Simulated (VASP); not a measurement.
# PdS2 (P-3m1) in VASP: a series of runs, part 2 of 2

VASP 6.6.1. The steps go on from the part before.

## Step 3: Single point, LDA+U, collinear spin, ferromagnetic start

File INCAR:

```
SYSTEM = PdS2
  PREC = Accurate
  ENCUT = 520
  EDIFF = 1E-7
  ISMEAR = 0
  SIGMA = 0.05
  LREAL = .False.
  LASPH = .True.
  NELM = 60
  ALGO = Fast
  ISIF = 2
  LWAVE = .False.
  LCHARG = .False.
  ISPIN = 2
  MAGMOM = 0.5 0 0
  LORBIT = 11
  LMAXMIX = 4
  LDAU = .True.
  LDAUTYPE = 2
  LDAUL = 2 -1
  LDAUU = 2 0
  LDAUJ = 0 0
  LDAUPRINT = 1
  GGA = CA
  NBANDS = 22
```

File KPOINTS:

```
Automatic mesh
0
Gamma
  6 6 4
  0 0 0
```

File POSCAR:

```
PdS2
1.0
    3.5140515100      0.0000000000      0.0000000000
   -1.7570257500      3.0432578800      0.0000000000
    0.0000000000      0.0000000000      5.6688944100
Pd S
1 2
Direct
    0.0000000000      0.0000000000      0.0000000000
    0.3333333333      0.6666666667      0.2520000000
    0.6666666667      0.3333333333      0.7480000000
```

Potentials or basis: VASP PAW LDA potentials, release 64 (Pd, S).

Started as:

```
$ cat potpaw_LDA.64/Pd/POTCAR potpaw_LDA.64/S/POTCAR > POTCAR
$ mpirun -np 1 vasp_std > vasp.out
```

OUTCAR:

```text
SYSTEM = PdS2
   PREC = Accurate
   ENCUT = 520
   EDIFF = 1E-7
   ISMEAR = 0
   LREAL = .False.
   LASPH = .True.
   NELM = 60
   ISIF = 2
   ISPIN = 2
   LORBIT = 11
   GGA = CA

 ion  position               nearest neighbor table
   1  0.000  0.000  0.000-   2 2.48   3 2.48   2 2.48   3 2.48   3 2.48   2 2.48
   2  0.333  0.667  0.252-   1 2.48   1 2.48   1 2.48
   3  0.667  0.333  0.748-   1 2.48   1 2.48   1 2.48

  LATTYP: Found a hexagonal cell.
 ALAT       =     3.5140515100
 C/A-ratio  =     1.6132075452

  Lattice vectors:

 A1 = (   3.5140515100,   0.0000000000,   0.0000000000)
 A2 = (  -1.7570257500,   3.0432578800,   0.0000000000)
 A3 = (   0.0000000000,   0.0000000000,   5.6688944100)

Analysis of symmetry for initial positions (statically):
=====================================================================
 Subroutine PRICEL returns:
 Original cell was already a primitive cell.

 Routine SETGRP: Setting up the symmetry group for a
[... 1434 lines left out ...]
     21      16.2348      0.00000
     22      19.0030      0.00000

------------------------ aborting loop because EDIFF is reached ----------------------------------------

  FORCE on cell =-STRESS in cart. coord.  units (eV):
  Direction    XX          YY          ZZ          XY          YZ          ZX
  --------------------------------------------------------------------------------------
  -------------------------------------------------------------------------------------
  Total       -4.6779669     -4.6779669     -6.7427495     -0.0000000      0.0000000      0.0000000
  in kB     -123.6296047   -123.6296049   -178.1978091     -0.0000002      0.0000000      0.0000000
  external PRESSURE =    -141.8190062 kB  Pullay stress =       0.0000000 kB

 VOLUME and BASIS-vectors are now :
 -----------------------------------------------------------------------------
  energy-cutoff  :      520.00
  volume of cell :       60.62
      direct lattice vectors                 reciprocal lattice vectors
     3.514051510  0.000000000  0.000000000     0.284571810  0.164297611  0.000000000
    -1.757025750  3.043257880  0.000000000     0.000000000  0.328595222  0.000000000
     0.000000000  0.000000000  5.668894410     0.000000000  0.000000000  0.176401239

 POSITION                                       TOTAL-FORCE (eV/Angst)
 -----------------------------------------------------------------------------------
      0.00000      0.00000      0.00000        -0.000000      0.000000      0.000000
      0.00000      2.02884      1.42856        -0.000000      0.000000     -1.903234
      1.75703      1.01442      4.24033         0.000000     -0.000000      1.903234
 -----------------------------------------------------------------------------------
    total drift:                                0.000000     -0.000000      0.000000

  FREE ENERGIE OF THE ION-ELECTRON SYSTEM (eV)
  ---------------------------------------------------
  free  energy   TOTEN  =       -14.9230340072 eV

  energy  without entropy=      -14.9228402355  energy(sigma->0) =      -14.92293712

 total charge

# of ion       s       p       d       tot
------------------------------------------
    1        0.453   0.583   8.442   9.478
    2        1.376   2.179   0.000   3.555
    3        1.376   2.179   0.000   3.555
--------------------------------------------------
tot          3.204   4.941   8.442  16.588

 magnetization (x)

# of ion       s       p       d       tot
------------------------------------------
    1       -0.000   0.000   0.000   0.000
    2        0.000  -0.000   0.000  -0.000
    3        0.000  -0.000   0.000  -0.000
--------------------------------------------------
tot         -0.000   0.000   0.000   0.000
```

OSZICAR:

```text
N       E                     dE             d eps       ncg     rms          rms(c)
DAV:   1     0.110575390110E+03    0.11058E+03   -0.94914E+03  2112   0.858E+02
DAV:   2    -0.992515465235E+01   -0.12050E+03   -0.11516E+03  2566   0.192E+02
DAV:   3    -0.154974989881E+02   -0.55723E+01   -0.55213E+01  2624   0.413E+01
DAV:   4    -0.155650441368E+02   -0.67545E-01   -0.67528E-01  2492   0.508E+00
DAV:   5    -0.155666005091E+02   -0.15564E-02   -0.15563E-02  2740   0.761E-01    0.130E+01
RMM:   6    -0.153904583562E+02    0.17614E+00   -0.31999E+00  2128   0.992E+00    0.868E+00
RMM:   7    -0.149377872351E+02    0.45267E+00   -0.56267E-01  2122   0.404E+00    0.415E+00
RMM:   8    -0.149227887534E+02    0.14998E-01   -0.44037E-02  2186   0.123E+00    0.763E-01
RMM:   9    -0.149228310296E+02   -0.42276E-04   -0.54215E-03  2420   0.474E-01    0.210E-01
RMM:  10    -0.149229230149E+02   -0.91985E-04   -0.93897E-04  2483   0.201E-01    0.105E-01
RMM:  11    -0.149230123136E+02   -0.89299E-04   -0.21767E-04  2604   0.905E-02    0.536E-02
RMM:  12    -0.149230306264E+02   -0.18313E-04   -0.52837E-05  2632   0.428E-02    0.265E-02
RMM:  13    -0.149230336488E+02   -0.30224E-05   -0.15059E-05  2695   0.211E-02    0.105E-02
RMM:  14    -0.149230339653E+02   -0.31644E-06   -0.30236E-06  2767   0.894E-03    0.527E-03
RMM:  15    -0.149230340072E+02   -0.41918E-07   -0.47386E-07  2155   0.357E-03
   1 F= -.14923034E+02 E0= -.14922937E+02  d E =-.193772E-03  mag=     0.0000
```

stdout:

```text
POSCAR found type information on POSCAR PdS
 POSCAR found :  2 types and       3 ions
 scaLAPACK will be used
 LDA part: xc-table for (Slater(with rela. corr.)+CA(PZ))
 , standard interpolation
 POSCAR, INCAR and KPOINTS ok, starting setup
 FFT: planning ... GRIDC
 FFT: planning ... GRID_SOFT
 FFT: planning ... GRID
 WAVECAR not read
 entering main loop
```

Wall time 42 s (1 thread of Intel Xeon Platinum 8488C (Sapphire Rapids), shared host); peak memory 0.19 GiB.

Results:

```yaml
Free_energy: -14.9230 eV
Pressure: -14.2 GPa
Largest_force: 1.903 eV/Å
Band_gap_on_the_k_mesh: 0.12 eV, indirect (least direct gap 0.87 eV)
Net_moment: 0.00 μB per cell
Valence_electrons_inside_the_program's_atomic_spheres: Pd 9.48; S 3.56
```

Forces on the atoms (eV/Å):
```
Pd   0.000  0.000  0.000
S    0.000  0.000 -1.903
S    0.000  0.000  1.903
```

Levels at points of the mesh, in eV from the valence-band top:
Spin up:
```tsv
k point	band 8	band 9	band 10	band 11	band 12	band 13	band 14	band 15
(0.00, 0.00, 0.00)	-2.54	-0.17	-0.17	0.00	1.46	1.46	5.57	5.77
(0.50, 0.00, 0.00)	-3.04	-2.69	-2.10	-1.78	0.89	1.63	5.93	6.61
(0.00, 0.00, 0.50)	-2.42	-1.44	-0.37	-0.37	1.77	1.77	6.33	7.12
(0.50, 0.00, 0.50)	-3.04	-2.32	-1.42	-1.26	1.05	1.41	5.50	5.67
```
Spin down:
| k point | band 8 | band 9 | band 10 | band 11 | band 12 | band 13 | band 14 | band 15 |
| --- | --- | --- | --- | --- | --- | --- | --- | --- |
| (0.00, 0.00, 0.00) | -2.54 | -0.17 | -0.17 | 0.00 | 1.46 | 1.46 | 5.57 | 5.77 |
| (0.50, 0.00, 0.00) | -3.04 | -2.69 | -2.10 | -1.78 | 0.89 | 1.63 | 5.93 | 6.61 |
| (0.00, 0.00, 0.50) | -2.42 | -1.44 | -0.37 | -0.37 | 1.77 | 1.77 | 6.33 | 7.12 |
| (0.50, 0.00, 0.50) | -3.04 | -2.32 | -1.42 | -1.26 | 1.05 | 1.41 | 5.50 | 5.67 |

Eigenvalues of the final occupation matrices:
```tsv
site	spin	trace	eigenvalues
site 1 d	1	4.24	0.71 0.71 0.94 0.94 0.94
site 1 d	2	4.24	0.71 0.71 0.94 0.94 0.94
```

Caveat: forces of over 1 eV/Å show positions far from the minimum, so gaps and moduli don't describe the material at rest. A k mesh can miss the band edges.
